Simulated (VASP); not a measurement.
OSZICAR of a VASP run on Fe$_{3}$Ge (space group Fm-3m):

### OSZICAR
```
       N       E                     dE             d eps       ncg     rms          rms(c)
DAV:   1     0.261259632243E+03    0.26126E+03   -0.14545E+04  3957   0.276E+03
DAV:   2    -0.227503698186E+02   -0.28401E+03   -0.27066E+03  3780   0.525E+02
DAV:   3    -0.615491665338E+02   -0.38799E+02   -0.36668E+02  3861   0.169E+02
DAV:   4    -0.629633512455E+02   -0.14142E+01   -0.14060E+01  4251   0.384E+01
DAV:   5    -0.629890052177E+02   -0.25654E-01   -0.25644E-01  4298   0.490E+00    0.227E+01
DAV:   6    -0.579918697740E+02    0.49971E+01   -0.44907E+01  4567   0.899E+01    0.156E+01
DAV:   7    -0.570086173596E+02    0.98325E+00   -0.65021E+00  4354   0.469E+01    0.997E+00
DAV:   8    -0.571034723759E+02   -0.94855E-01   -0.20510E+00  5003   0.281E+01    0.708E+00
DAV:   9    -0.569652865536E+02    0.13819E+00   -0.45666E-01  5015   0.171E+01    0.304E+00
DAV:  10    -0.569459923653E+02    0.19294E-01   -0.99392E-02  4365   0.420E+00    0.977E-01
DAV:  11    -0.569464778214E+02   -0.48546E-03   -0.23176E-02  5082   0.188E+00    0.345E-01
DAV:  12    -0.569467101188E+02   -0.23230E-03   -0.12902E-03  4221   0.421E-01    0.201E-01
DAV:  13    -0.569468177294E+02   -0.10761E-03   -0.20231E-04  5817   0.209E-01    0.101E-01
DAV:  14    -0.569468172257E+02    0.50373E-06   -0.12552E-04  6134   0.179E-01    0.425E-02
DAV:  15    -0.569468189151E+02   -0.16895E-05   -0.21080E-05  5363   0.619E-02    0.148E-02
DAV:  16    -0.569468184926E+02    0.42256E-06   -0.52683E-06  3914   0.301E-02
   1 F= -.56946818E+02 E0= -.56946430E+02  d E =-.569468E+02  mag=     6.7749
       N       E                     dE             d eps       ncg     rms          rms(c)
DAV:   1    -0.615427852666E+02   -0.45960E+01   -0.91655E+01  3994   0.165E+02    0.175E+01
DAV:   2    -0.580741774289E+02    0.34686E+01   -0.19978E+01  4196   0.680E+01    0.145E+01
DAV:   3    -0.577400107309E+02    0.33417E+00   -0.35937E+00  4909   0.447E+01    0.107E+01
DAV:   4    -0.572437269815E+02    0.49628E+00   -0.25585E+00  5277   0.323E+01    0.640E+00
DAV:   5    -0.570316747069E+02    0.21205E+00   -0.33520E-01  5615   0.132E+01    0.186E+00
DAV:   6    -0.569768753989E+02    0.54799E-01   -0.88214E-02  5279   0.368E+00    0.809E-01
DAV:   7    -0.569745494073E+02    0.23260E-02   -0.11313E-02  3939   0.175E+00    0.389E-01
DAV:   8    -0.569739217923E+02    0.62762E-03   -0.18665E-03  4384   0.614E-01    0.234E-01
DAV:   9    -0.569740276927E+02   -0.10590E-03   -0.21919E-04  5119   0.231E-01    0.125E-01
DAV:  10    -0.569739935641E+02    0.34129E-04   -0.79313E-05  4792   0.204E-01    0.323E-02
DAV:  11    -0.569739988196E+02   -0.52555E-05   -0.10404E-05  4853   0.528E-02    0.857E-03
DAV:  12    -0.569739985880E+02    0.23157E-06   -0.11268E-06  2241   0.130E-02
   2 F= -.56973999E+02 E0= -.56975558E+02  d E =-.271801E-01  mag=     7.4785
       N       E                     dE             d eps       ncg     rms          rms(c)
DAV:   1    -0.580764347739E+02   -0.11024E+01   -0.18341E+01  3934   0.640E+01    0.840E+00
DAV:   2    -0.572085715915E+02    0.86786E+00   -0.36558E+00  4211   0.301E+01    0.650E+00
DAV:   3    -0.571341993443E+02    0.74372E-01   -0.37147E-01  4957   0.130E+01    0.342E+00
DAV:   4    -0.571170360943E+02    0.17163E-01   -0.27740E-01  5077   0.139E+01    0.349E+00
DAV:   5    -0.570574908629E+02    0.59545E-01   -0.11496E-01  5032   0.846E+00    0.803E-01
DAV:   6    -0.570456450560E+02    0.11846E-01   -0.16096E-02  4862   0.153E+00    0.301E-01
DAV:   7    -0.570447817915E+02    0.86326E-03   -0.24555E-03  4192   0.835E-01    0.135E-01
DAV:   8    -0.570448257157E+02   -0.43924E-04   -0.26961E-04  4199   0.237E-01    0.724E-02
DAV:   9    -0.570448225621E+02    0.31535E-05   -0.40327E-05  5086   0.882E-02    0.291E-02
DAV:  10    -0.570448073496E+02    0.15213E-04   -0.12648E-05  4727   0.630E-02    0.962E-03
DAV:  11    -0.570448063161E+02    0.10334E-05   -0.25335E-06  3040   0.236E-02    0.400E-03
DAV:  12    -0.570448058115E+02    0.50460E-06   -0.17029E-07  1953   0.463E-03
   3 F= -.57044806E+02 E0= -.57045352E+02  d E =-.979873E-01  mag=     7.2585
```

### Question
Which electronic solver shows in the log?

### Answer
It is blocked Davidson (ALGO = Normal, or the opening steps of other solvers). The INCAR had ALGO = Normal.

### Question
How was spin treated?

### Answer
Collinear spin (ISPIN = 2): the summary line carries one mag value, 7.26 μB in the cell.

### Question
Can the final energy be trusted as converged?

### Answer
The run converged. It stopped with EDIFF = 1E-6, NELM = 100, NSW = 60 and EDIFFG = -0.02 after 3 ionic steps (r2SCAN meta-GGA, plane waves, VASP's PBE PAW potentials (set 64)). Energy and stress use the plane-wave basis of the starting cell. The run has a spin-polarised start.

The structure comes from a computed database's Fe3Ge entry (Fm-3m); how it stands against other phases isn't given here. This run relaxes it. Symmetry was kept, so distortions that lower it aren't found. The starting cell was too small for this functional: it grew from 44.6 to 47.5 Å^3, so a fresh run from the final cell is needed for an energy in a matching basis.
